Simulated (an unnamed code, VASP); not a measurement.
**P: VASP beside the unnamed code**

Aim: how closely do two programs agree when they are given the same cell, functional and k mesh?

Calculated with the unnamed code; plane waves, with VASP 6.6.1 beside it; G0W0 gap at PBE.

In doubt: GW ran without a cut-off Coulomb interaction for the vacuum, so the values of those runs are not to be relied on.

## 1. Set-up

The cell holds 2 atoms: 2 P. Its edges and angles: a = 3.100 Å, b = 3.100 Å, c = 9.000 Å, α = 90.0°, β = 90.0°, γ = 120.0°. Vacuum lies along c.

## 2. The unnamed code: G0W0 gap, PBE

The unnamed code runs on its default PAW (the set named soft_2) files.

Quasiparticle shifts depend on high empty states and on the cores, so they are the hardest test of two PAW sets.

Contents of input.yaml:

```yaml
crystal:
  lattice:
    - [3.1002073, 0.0, 0.0]
    - [-1.55010365, 2.6848582788, 0.0]
    - [0.0, 0.0, 9.0]
  atoms:
    - { symbol: P, position: [0.3333333333, 0.6666666667, 0.4290453371] }
    - { symbol: P, position: [0.6666666667, 0.3333333333, 0.5709546629] }
hamiltonian:
  xc: pbe
  pseudopotentials: { kind: paw }
kpoints:
  mp_grid: { grid: [9, 9, 1] }
scf:
  occupations: { method: fixed }
gw:
  n_empty_bands: 147
  ecut_chi: 90.0
  qp_bands: [v2, c2]
  qp_kpoints: band_edges
  screening: { model: contour_deformation }
```

Command:

```sh
dft run input.yaml --threads 4 --pin off --max-ram 9216MiB --backend cpu --events-out ev --progress --plain --runs-dir out
```

Numbers of over 12 decimals in the logs are rounded to 6 here.

What it wrote:

```text
Engine: dft, aarch64-unknown-linux-gnu
Pseudopotentials: kind: paw
Pseudopotential: P, paw, valence charge 5, recommended cutoff 420 eV (normal), P.paw
Functional definition: PBE
  parameter kappa = 0.804
  parameter beta = 0.066725
  exchange = pbe_x(kappa = kappa, mu = beta*pi^2/3)
  correlation = pbe_c(beta = beta)
Crystal: 2 atoms, lattice volume = 74.913 Å³
Basis set: ecut = 420 eV, 1447 PW (Γ)
Bands: 9, of which v1, the nominal top of the filled ones, is band 5 counted from 1 (4 counted from 0)
Symmetry: 12 space group operations
Space group: P-3m1 (ITA 164), of the structure as read, at distance tolerance 4.2e-5 Å
k-points: 12 of 81
Non-local potential: P, projectors of the file, l = 0: 2, l = 1: 2, l = 2: 2
PAW form: soft (Blöchl's): semilocal exchange-correlation on the pseudo side does not see the compensation charge
PAW one-centre angular grid: P, 110 points (default); XC on 64 Gauss nodes
Initial density: superposition of atomic densities (neutral atoms: chi_scale 0, normalization atom), corrected by the library's trained network
Initial wavefunctions: pseudopotential atomic-orbital guess
Functional: x = pbe(κ = 0.804, μ = 0.219515), c = pbe(β = 0.066725)
SCF iter   1: F=—  HF=-1511.155040 eV  |F-HF|=—  |Δ(HF+E_count)|=         —  Δρ=2.91e-3  dr2=7.29e-3  ethr=1.77e-3  ⟨swp⟩=5.8  Hψ=816  notcnv=0  defer=22
preconditioner: auto → none  [insulator: Δε(μ)=1.136 eV  Ē_g=10.481 eV  n_scr=4 (ndim 8)  ℏωp=13.6 eV  f_vac=0.420  ε∞_Penn≈2.7]
SCF iter   2: F=—  HF=-1511.153364 eV  |F-HF|=—  |Δ(HF+E_count)|=   1.68e-3  Δρ=1.13e-3  dr2=9.54e-4  ethr=7.29e-5  ⟨swp⟩=2.8  Hψ=268  notcnv=0  defer=23
SCF iter   3: F=—  HF=-1511.153271 eV  |F-HF|=—  |Δ(HF+E_count)|=   9.27e-5  Δρ=2.20e-4  dr2=2.26e-5  ethr=9.54e-6  ⟨swp⟩=2.6  Hψ=191  notcnv=0  defer=23
SCF iter   4: F=—  HF=-1511.153292 eV  |F-HF|=—  |Δ(HF+E_count)|=   2.08e-5  Δρ=6.69e-5  dr2=1.72e-6  ethr=2.26e-7  ⟨swp⟩=2.5  Hψ=180  notcnv=0  defer=23
iter 5 did not close the SCF: its close was put off for the readings that it lacked (scf_convergence_deferred on its scf_iter line)
SCF iter   5: F=-1511.153295 eV  HF=-1511.153295 eV  |F-HF|=1.39e-8  |Δ(HF+E_count)|=   2.70e-6  Δρ=7.30e-6  dr2=7.16e-8  ethr=1.72e-8  ⟨swp⟩=2.8  Hψ=196  notcnv=0  defer=23
SCF iter   6: F=-1511.153295 eV  HF=-1511.153295 eV  |F-HF|=5.10e-9  |Δ(HF+E_count)|=   1.67e-8  Δρ=2.43e-6  dr2=7.32e-9  ethr=7.16e-10  ⟨swp⟩=6.8  Hψ=814  notcnv=0
SCF 1 converged in 6 iterations: F = -1511.153295 eV  dr2 = 7.32e-9
  greatest PAW one-centre occupation: 0.819 electrons in one spin orbital (limit 2), on the P atom at site 1 (counted from 0), in its partial waves of l = 0
NSCF: frozen V_eff on 12 k-points
G₀W₀ screening: q 1/12
G₀W₀ screening: q 2/12 (q-point 7)
G₀W₀ screening: q 3/12 (q-point 8)
G₀W₀ screening: q 4/12 (q-point 11)
G₀W₀ screening: q 5/12 (q-point 2)
G₀W₀ screening: q 6/12 (q-point 3)
G₀W₀ screening: q 7/12 (q-point 4)
G₀W₀ screening: q 8/12 (q-point 5)
G₀W₀ screening: q 9/12 (q-point 6)
G₀W₀ screening: q 10/12 (q-point 9)
G₀W₀ screening: q 11/12 (q-point 10)
G₀W₀ screening: q 12/12
G₀W₀ self-energy: k 1/9
G₀W₀ self-energy: k 2/9
G₀W₀ self-energy: k 3/9
G₀W₀ self-energy: k 4/9
G₀W₀ self-energy: k 5/9
G₀W₀ self-energy: k 6/9
G₀W₀ self-energy: k 7/9
G₀W₀ self-energy: k 8/9
G₀W₀ self-energy: k 9/9
NSCF: frozen V_eff on 1 k-points
NSCF: frozen V_eff on 1 k-points
[...]
SCF converged after 6 iterations
Free energy (F): -1511.153295 eV
Harris-Foulkes:  -1511.153295 eV  (|F-HF|=5.10e-9)
Internal energy: -1511.153295 eV  (E = F + TS)
E sigma→0 (E₀):  -1511.153295 eV
Fermi energy:    0.766064 eV
--- Per-component energies (eV) ---
  E_band       = -52.579717
  E_kinetic    = 142.716784
  E_local      = -818.468429  (includes V_loc(G=0)·N_el)
  E_nonlocal   = 68.509704
  E_hartree    = 345.950644
  E_xc         = -123.420089
  E_vxc        = -122.051372  (∫ρ·V_xc dr)
  E_paw        = -1138.829318  (= ΣΔE_a)
  E_vpaw       = -15.189121  (= ΣTr[D̂ρ^β])
  E_aug_tail   = 0.000006  (compensation charges beyond the density's cutoff)
  E_ewald      = 12.387403
  E_smearing   = -0.000000  (= −TS)
  E_closure    = -0.000000  (closes the sum)
  Σ components = -1511.153295   (vs F -1511.153295, Δ=0.00e0)
--- Band table (eV; the first three rows and the last of 12) ---
  k-point 0: bands = ["-14.8444", "-6.9323", "-0.9091", "0.7661", "0.7661", "4.7619", "4.7619", "5.6392", "5.7319"]
  k-point 1: bands = ["-14.6165", "-6.7385", "-0.8492", "-0.7443", "0.2388", "4.2419", "5.3946", "5.9306", "6.2771"]
  k-point 2: bands = ["-13.9397", "-6.2519", "-3.4209", "-0.6716", "-0.3481", "3.0860", "5.6866", "6.1476", "6.9156"]
  k-point 11: bands = ["-9.6021", "-9.6021", "-5.7162", "-1.7358", "-1.7358", "1.8545", "5.6402", "5.6402", "8.5552"]
--- G₀W₀: contour deformation, 7 samples at zero and on the imaginary axis and 1 off it, 81 q-points, 147 empty bands' worth ---
  eigenvalues of the whole cell's RPA ε∞ on this k-mesh (on a slab, of 1 + 4πα/V) = 1.6297, 7.2410, 7.2410; static W/v taken at q = 0 is 0.883700
  bands read: the sum over 152 bands ends inside a degenerate multiplet in 1 slot, whose members it reads at an even weight; the widest, k=11: bands 152 to 153 (counted from 1) at 1/2 each
  gw.qp_kpoints: band_edges: 9 of 12 stored k-points solved, in 1 pass; an edge of the gap read off the rows below is read off those points alone
    valence top: of the k-points left out ik 5 came nearest to being solved in a further pass, in band 5 (counted from 1, as in the quasiparticle table): it holds the edge there only if its correction is more favourable than any solved in that band by at least 1.226 eV; those differ by 0.306 eV
    conduction bottom: of the k-points left out ik 7 came nearest to being solved in a further pass, in band 6 (counted from 1, as in the quasiparticle table): it holds the edge there only if its correction is more favourable than any solved in that band by at least 1.068 eV; those differ by 0.195 eV
    ik  band        ε_KS         Σx   Σc(E_QP)       V_xc       Z   E_QP_lin       E_QP  E_QP is
     0     4      0.7661   -16.7808     0.8515   -15.5628  0.7557     0.3978     0.3996  root
     0     5      0.7661   -16.7808     0.8515   -15.5628  0.7557     0.3978     0.3996  root
     0     6      4.7619    -9.1346    -4.4702   -14.2304  0.7318     5.3962     5.3874  root
     0     7      4.7619    -9.1346    -4.4702   -14.2304  0.7318     5.3962     5.3874  root
     1     4     -0.7443   -14.5133     2.0541   -11.7575  0.7200    -1.4621    -1.4459  root
     1     5      0.2388   -16.6803     1.0105   -15.2845  0.7521    -0.1486    -0.1465  root
     1     6      4.2419    -9.1800    -4.2499   -14.0255  0.7360     4.8430     4.8375  root
     1     7      5.3946    -9.2356    -4.8051   -14.6591  0.7104     6.0192     6.0128  root
     2     4     -0.6716   -16.8049     1.3845   -14.9951  0.7454    -1.1019    -1.0970  root
     2     5     -0.3481   -14.6337     1.7636   -12.1975  0.7273    -1.0308    -1.0205  root
     2     6      3.0860    -9.1885    -3.8060   -13.5333  0.7533     3.6317     3.6247  root
     2     7      5.6866    -5.6311    -4.1517   -10.1590  0.7540     6.0656     6.0628  root
     3     4     -1.3984   -16.9942     1.6881   -14.8489  0.7382    -1.8600    -1.8555  root
     3     5     -0.2503   -15.5636     1.5888   -13.3745  0.7283    -0.8581    -0.8506  root
     3     6      2.2300    -8.5561    -3.4776   -12.4970  0.7622     2.6965     2.6933  root
     3     7      4.1360    -6.5727    -4.1389   -11.1623  0.7545     4.5922     4.5868  root
     4     4     -1.7830   -17.1113     1.8500   -14.7891  0.7326    -2.2596    -2.2551  root
     4     5     -1.2258   -15.6068     1.8143   -13.2432  0.7127    -1.7863    -1.7751  root
     4     6      2.3654    -8.5009    -3.6083   -12.5876  0.7642     2.8473     2.8439  root
     4     7      3.4001    -7.2649    -3.7765   -11.4497  0.7491     3.8115     3.8083  root
     6     4     -2.1933   -16.6139     1.9082   -14.2528  0.7240    -2.6498    -2.6463  root
     6     5     -0.1283   -15.1026     1.5913   -12.8801  0.7308    -0.7681    -0.7596  root
     6     6      3.4245    -8.5484    -3.8072   -12.8370  0.7438     3.9090     3.9058  root
     6     7      5.2277    -8.1132    -4.7793   -13.4280  0.7127     5.7719     5.7632  root
[...]
10     4     -2.7653   -16.5027     2.6880   -13.2783  0.6871    -3.3082    -3.3017  root
    10     5     -1.0332   -16.0104     1.7810   -13.6761  0.7201    -1.5984    -1.5864  root
    10     6      2.5229    -7.9212    -3.5449   -11.9096  0.7502     2.9699     2.9664  root
    10     7      4.6855    -6.6619    -4.2638   -11.3515  0.7344     5.1160     5.1113  root
    11     4     -1.7358   -16.3955     2.1713   -13.6724  0.7009    -2.2937    -2.2875  root
    11     5     -1.7358   -16.3955     2.1713   -13.6724  0.7009    -2.2937    -2.2875  root
    11     6      1.8545    -7.7046    -3.3517   -11.4869  0.7565     2.2877     2.2850  root
    11     7      5.6402    -6.6530    -4.5960   -11.6977  0.7274     6.0941     6.0889  root
```

Run time: 12 s. Hardware: 4 threads of Arm Neoverse V2, shared host; peak memory 0.45 GiB.

In the SCF lines HF is the Harris–Foulkes energy and dr2 the Hartree energy of the density residual, in eV; the loop may stop once dr2 is under the threshold and the program's other checks hold. Hψ counts applications of the Hamiltonian.

(Continued in part 2 of 2.)

[Lines on the potential files, build, host, timing and source positions are cut from VASP's logs without a mark.]

[Logs are printed without paths, hosts, clocks, repeated set-up lines and the standing remarks that a program may print on its own settings, such as how far it seeks lower states.]

[Hosts, paths, dates, database ids (printed as entryN), source tags and the programs' standing remarks are cut or masked in the printed files.]
